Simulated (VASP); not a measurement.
# Li2PdN2 (P-3m1) in VASP: single point with PBEsol

Aim: the single point of Li2PdN2 with PBEsol.

Program: VASP 6.6.1. These are calculated values, not measurements. Logs are shortened: lines on timing, memory, paths and dates and some standing lists are left out, and cuts for length are marked.

## Step 1: The cell of the first run

The structure is trigonal, space group P-3m1 (No. 164). Conventional cell: a = 3.189 Å, b = 3.189 Å, c = 5.064 Å, α = 90.00°, β = 90.00°, γ = 120.00°. Pd (site symmetry -3m) has 6 N at 2.13 Å and 6 Li at 2.58 Å within 2.8 Å. Within 2.6 Å of N (site symmetry 3m) lie 4 Li at 1.98 to 2.19 Å and 3 Pd at 2.13 Å. Within 2.6 Å of Li (site symmetry 3m) lie 4 N at 1.98 to 2.19 Å and 3 Li at 2.35 Å and 3 Pd at 2.58 Å.

## Step 2: Single point, PBEsol

File POSCAR:

```
Li2PdN2
1.0
    3.1892398673      0.0000000000      0.0000000000
   -1.5946199336      2.7619627438      0.0000000000
    0.0000000000      0.0000000000      5.0637278059
Pd N Li
1 2 2
Direct
    0.0000000000      0.0000000000      0.0000000000
    0.3333333333      0.6666666667      0.2117432288
    0.6666666667      0.3333333333      0.7882567712
    0.3333333333      0.6666666667      0.6444871258
    0.6666666667      0.3333333333      0.3555128742
```

File INCAR.step1:

```
SYSTEM = Li2PdN2
PREC = Accurate
ENCUT = 520
EDIFF = 1E-6
ISMEAR = -1
SIGMA = 0.03
LREAL = .FALSE.
LASPH = .TRUE.
NELM = 100
ALGO = Normal
ISIF = 2
LWAVE = .FALSE.
LCHARG = .TRUE.
LMAXMIX = 4
GGA = PS
NBANDS = 21
```

File KPOINTS.step1:

```
Automatic mesh
0
G
  12 12 6
  0 0 0
```

File INCAR.step2:

```
SYSTEM = Li2PdN2
PREC = Accurate
ENCUT = 520
EDIFF = 1E-6
ISMEAR = -5
SIGMA = 0.03
LREAL = .FALSE.
LASPH = .TRUE.
NELM = 100
ALGO = Normal
ISIF = 2
LWAVE = .FALSE.
LCHARG = .FALSE.
LMAXMIX = 4
GGA = PS
LORBIT = 11
NBANDS = 21
NEDOS = 2001
ICHARG = 11
```

File KPOINTS.step2:

```
Automatic mesh
0
G
  18 18 9
  0 0 0
```

Potentials or basis: VASP PAW PBE potentials, release 64 (Pd, N, Li_sv).

On the command line:

```console
$ cat potpaw_PBE.64/Pd/POTCAR potpaw_PBE.64/N/POTCAR potpaw_PBE.64/Li_sv/POTCAR > POTCAR
$ cp INCAR.step1 INCAR
$ cp KPOINTS.step1 KPOINTS
$ mpirun -np 1 vasp_std > vasp.out
$ cp INCAR.step2 INCAR
$ cp KPOINTS.step2 KPOINTS
$ mpirun -np 1 vasp_std > vasp.out
```

OUTCAR:

```text
SYSTEM = Li2PdN2
   PREC = Accurate
   ENCUT = 520
   EDIFF = 1E-6
   ISMEAR = -5
   LREAL = .FALSE.
   LASPH = .TRUE.
   NELM = 100
   ISIF = 2
   GGA = PS
   LORBIT = 11
   ICHARG = 11

 ion  position               nearest neighbor table
   1  0.000  0.000  0.000-   2 2.13   3 2.13   2 2.13   3 2.13   3 2.13   2 2.13   4 2.58   5 2.58
                             5 2.58   4 2.58   5 2.58   4 2.58
   2  0.333  0.667  0.212-   5 1.98   5 1.98   5 1.98   1 2.13   1 2.13   1 2.13
   3  0.667  0.333  0.788-   4 1.98   4 1.98   4 1.98   1 2.13   1 2.13   1 2.13
   4  0.333  0.667  0.644-   3 1.98   3 1.98   3 1.98   5 2.35   5 2.35   5 2.35   1 2.58   1 2.58
                             1 2.58
   5  0.667  0.333  0.356-   2 1.98   2 1.98   2 1.98   4 2.35   4 2.35   4 2.35   1 2.58   1 2.58
                             1 2.58

  LATTYP: Found a hexagonal cell.
 ALAT       =     3.1892398673
 C/A-ratio  =     1.5877538274

  Lattice vectors:

 A1 = (   3.1892398673,   0.0000000000,   0.0000000000)
 A2 = (  -1.5946199336,   2.7619627438,   0.0000000000)
 A3 = (   0.0000000000,   0.0000000000,   5.0637278059)

Analysis of symmetry for initial positions (statically):
=====================================================================
 Subroutine PRICEL returns:
 Original cell was already a primitive cell.

 Routine SETGRP: Setting up the symmetry group for a
 hexagonal supercell.

 Subroutine GETGRP returns: Found 12 space group operations
 (whereof 12 operations were pure point group operations)
 out of a pool of 24 trial point group operations.

The static configuration has the point symmetry D_3d.

Analysis of symmetry for dynamics (positions and initial velocities):
=====================================================================
 Subroutine PRICEL returns:
 Original cell was already a primitive cell.

 Routine SETGRP: Setting up the symmetry group for a
 hexagonal supercell.

 Subroutine GETGRP returns: Found 12 space group operations
 (whereof 12 operations were pure point group operations)
 out of a pool of 24 trial point group operations.

The dynamic configuration has the point symmetry D_3d.

 Subroutine INISYM returns: Found 12 space group operations
 (whereof 12 operations are pure point group operations),
 and found     1 'primitive' translations

----------------------------------------------------------------------------------------

                                     Primitive cell

  volume of cell :      44.6042

  direct lattice vectors                    reciprocal lattice vectors
     3.189239867  0.000000000  0.000000000     0.313554339  0.181030682  0.000000000
    -1.594619934  2.761962744  0.000000000     0.000000000  0.362061365  0.000000000
     0.000000000  0.000000000  5.063727806     0.000000000  0.000000000  0.197482969

  length of vectors
     3.189239867  3.189239867  5.063727806     0.362061365  0.362061365  0.197482969

  position of ions in fractional coordinates (direct lattice)
     0.000000000  0.000000000  0.000000000
     0.333333333  0.666666667  0.211743229
     0.666666667  0.333333333  0.788256771
     0.333333333  0.666666667  0.644487126
     0.666666667  0.333333333  0.355512874

  ion indices of the primitive-cell ions
   primitive index   ion index
                 1           1
                 2           2
                 3           3
                 4           4
                 5           5

----------------------------------------------------------------------------------------

 KPOINTS: Automatic mesh

Automatic generation of k-mesh.
 Grid dimensions read from file:
 generate k-points for:   18   18    9

 Generating k-lattice:

  Cartesian coordinates                     Fractional coordinates (reciprocal lattice)
     0.017419686  0.010057260  0.000000000     0.055555556  0.000000000  0.000000000
     0.000000000  0.020114520  0.000000000     0.000000000  0.055555556  0.000000000
     0.000000000  0.000000000  0.021942552     0.000000000  0.000000000  0.111111111

  Length of vectors
     0.020114520  0.020114520  0.021942552

  Shift w.r.t. Gamma in fractional coordinates (k-lattice)
     0.000000000  0.000000000  0.000000000

 TETIRR: Found   4263 inequivalent tetrahedra from    17496

 Subroutine IBZKPT returns following result:
 ===========================================

 Found    293 irreducible k-points:

 Following reciprocal coordinates:
            Coordinates               Weight
  0.000000  0.000000  0.000000      1.000000
  0.055556 -0.000000  0.000000      6.000000
  0.111111 -0.000000  0.000000      6.000000
  0.166667 -0.000000  0.000000      6.000000
  0.222222 -0.000000  0.000000      6.000000
  0.277778  0.000000  0.000000      6.000000
[... 16 lines left out ...]
  0.333333  0.111111  0.000000     12.000000
  0.388889  0.111111  0.000000     12.000000
 [... further k-points ...]
   k-points           NKPTS =    293   k-points in BZ     NKDIM =    293   number of bands    NBANDS=     21
   number of dos      NEDOS =   2001   number of ions     NIONS =      5
   total plane-waves  NPLWV =  23040
   dimension x,y,z NGX =    24 NGY =   24 NGZ =   40
   dimension x,y,z NGXF=    48 NGYF=   48 NGZF=   80
   ions per type =               1   2   2
   NGX,Y,Z   is equivalent  to a cutoff of  12.51, 12.51, 13.13 a.u.
   NGXF,Y,Z  is equivalent  to a cutoff of  25.02, 25.02, 26.26 a.u.
 SYSTEM =  Li2PdN2
   PREC   = accura    normal or accurate (medium, high low for compatibility)
   ISTART =      0    job   : 0-new  1-cont  2-samecut
   ICHARG =     11    charge: 1-file 2-atom 10-const
   ISPIN  =      1    spin polarized calculation?
   LNONCOLLINEAR =      F non collinear calculations
   LSORBIT =      F    spin-orbit coupling
   LASPH  =      T    aspherical Exc in radial PAW
   ENCUT  =  520.0 eV  38.22 Ry    6.18 a.u.   5.93  5.93  9.42*2*pi/ulx,y,z
   NELM   =    100;   NELMIN=  2; NELMDL=  0     # of ELM steps
   EDIFF  = 0.1E-05   stopping-criterion for ELM
   LREAL  =      F    real-space projection
   EDIFFG = 0.1E-04   stopping-criterion for IOM
   NSW    =      0    number of steps for IOM
   IBRION =     -1    ionic relax: 0-MD 1-quasi-New 2-CG
   NFREE  =      0    steps in history (QN), initial steepest desc. (CG)
   ISIF   =      2    stress and relaxation
   ISYM   =      2    0-nonsym 1-usesym 2-fastsym
   POTIM  = 0.5000    time-step for ionic-motion
   TEBEG  =    0.0;   TEEND  =   0.0 temperature during run
   PSTRESS=    0.0 pullay stress
   NELECT =      26.0000    total number of electrons
   NUPDOWN=      -1.0000    fix difference up-down
   EMIN   =  10.00;   EMAX   =-10.00  energy-range for DOS
   EFERMI =   0.00;   METHOD = LEGACY
   ISMEAR =    -5;   SIGMA  =   0.03  broadening in eV -4-tet -1-fermi 0-gaus
   EFERMI_NEDOS =   21; number of points for ismear=-14 and -15
   IALGO  =     38    algorithm
   IMIX   =      4    mixing-type and parameters
     AMIX     =   0.40;   BMIX     =  1.00
     AMIX_MAG =   1.60;   BMIX_MAG =  1.00
  volume/ion in A,a.u.               =       8.92        60.20
  Fermi-wavevector in a.u.,A,eV,Ry     =   1.367542  2.584281 25.445241  1.870172
  Thomas-Fermi vector in A             =   2.493586
   LORBIT       =     11    0 simple, 1 ext, 2 COOP (PROOUT), +10 PAW based schemes
   GGA     = PS    functional components
   LHFCALC =     F    Hartree Fock is set to
   AEXX    =    0.0000 exact exchange contribution
   IVDW    =     0    specifies the selected vdW correction
   LEPSILON=     F    determine dielectric tensor
   LRPA    =     F    only Hartree local field effects (RPA)
 non-spin polarized calculation
 Fermi weights with tetrahedron method with Bloechl corrections
  energy-cutoff  :      520.00
  volume of cell :       44.60
 maximum number of plane-waves:      1228

 number of electron      26.0000016 magnetization

 Free energy of the ion-electron system (eV)
  ---------------------------------------------------
  ext. energy  EPLUGINS =         0.00000000
  ---------------------------------------------------
  free energy    TOTEN  =       -27.23549219 eV

  energy without entropy =      -27.23549219  energy(sigma->0) =      -27.23549219

 E-fermi :   6.3550     XC(G=0): -11.6845

 val. band max:        6.3370240920   @ k =   0.0000   0.1667   0.4444
 cond. band min:       7.2134561870   @ k =   0.1667   0.1667   0.4444
 fundamental gap:      0.8764320950
 Fermi energy:         6.3549910877

 k-point     1 :       0.0000    0.0000    0.0000
  band No.  band energies     occupation
      1     -37.7138      2.00000
      2     -37.5646      2.00000
      3      -8.7343      2.00000
      4      -6.6080      2.00000
      5      -0.0176      2.00000
      6       0.3711      2.00000
[... 13 lines left out ...]
     20      17.5360      0.00000
     21      19.6531      0.00000

 k-point     2 :       0.0556   -0.0000    0.0000
  band No.  band energies     occupation
      1     -37.7125      2.00000
      2     -37.5652      2.00000
      3      -8.6988      2.00000
      4      -6.6277      2.00000
      5       0.0207      2.00000
      6       0.3852      2.00000
[... 13 lines left out ...]
     20      17.6412      0.00000
     21      19.5448      0.00000
[... 487 lines left out ...]
      5       0.2232      2.00000
      6       0.8458      2.00000
[... 13 lines left out ...]
     20      17.5566      0.00000
     21      18.5027      0.00000

 k-point    24 :       0.3889    0.1111    0.0000
  band No.  band energies     occupation
      1     -37.6507      2.00000
      2     -37.6021      2.00000
      3      -7.4410      2.00000
      4      -7.0824      2.00000
      5       0.0195      2.00000
      6       0.8414      2.00000
[... 13 lines left out ...]
     20      17.4945      0.00000
     21      18.7611      0.00000

 [... further k-points ...]

------------------------ aborting loop because EDIFF is reached ----------------------------------------

  FORCE on cell =-STRESS in cart. coord.  units (eV):
  Direction    XX          YY          ZZ          XY          YZ          ZX
  --------------------------------------------------------------------------------------
  -------------------------------------------------------------------------------------
  Total        0.0303290      0.0303290     -0.0048275      0.0000000     -0.0000000     -0.0000000
  in kB        1.0894152      1.0894152     -0.1734036      0.0000000     -0.0000000     -0.0000000
  external PRESSURE =       0.6684756 kB  Pullay stress =       0.0000000 kB

 VOLUME and BASIS-vectors are now :
 -----------------------------------------------------------------------------
  energy-cutoff  :      520.00
  volume of cell :       44.60
      direct lattice vectors                 reciprocal lattice vectors
     3.189239867  0.000000000  0.000000000     0.313554339  0.181030682  0.000000000
    -1.594619934  2.761962744  0.000000000     0.000000000  0.362061365  0.000000000
     0.000000000  0.000000000  5.063727806     0.000000000  0.000000000  0.197482969

 POSITION                                       TOTAL-FORCE (eV/Angst)
 -----------------------------------------------------------------------------------
      0.00000      0.00000      0.00000        -0.000000      0.000000     -0.000000
     -0.00000      1.84131      1.07221        -0.000000     -0.000000     -0.039490
      1.59462      0.92065      3.99152        -0.000000      0.000000      0.039490
     -0.00000      1.84131      3.26351         0.000000      0.000000     -0.014872
      1.59462      0.92065      1.80022         0.000000      0.000000      0.014872
 -----------------------------------------------------------------------------------
    total drift:                                0.000000      0.000000      0.000000

  FREE ENERGIE OF THE ION-ELECTRON SYSTEM (eV)
  ---------------------------------------------------
  free  energy   TOTEN  =       -27.2354921923 eV

  energy  without entropy=      -27.2354921923  energy(sigma->0) =      -27.23549219

 total charge

# of ion       s       p       d       tot
------------------------------------------
    1        0.531   0.827   8.306   9.663
    2        1.240   2.372   0.000   3.612
    3        1.240   2.372   0.000   3.612
    4        2.037   0.101   0.000   2.138
    5        2.037   0.101   0.000   2.138
--------------------------------------------------
tot          7.084   5.773   8.306  21.163
```

Run time: 92 s. Hardware: 1 thread of AMD EPYC 9R45 (Zen 5), shared host; peak memory 0.33 GiB.

Results:

```
Valence electrons inside the program's atomic spheres : Pd 9.66; N 3.61; Li 2.14
```

Caveat: the cutoff is under 1.25 times the usual one of these potentials, so pressure, stress and relaxed cells hold a basis-set (Pulay) error; the PAW data sets were made with another functional, which shifts forces and pressure a little.
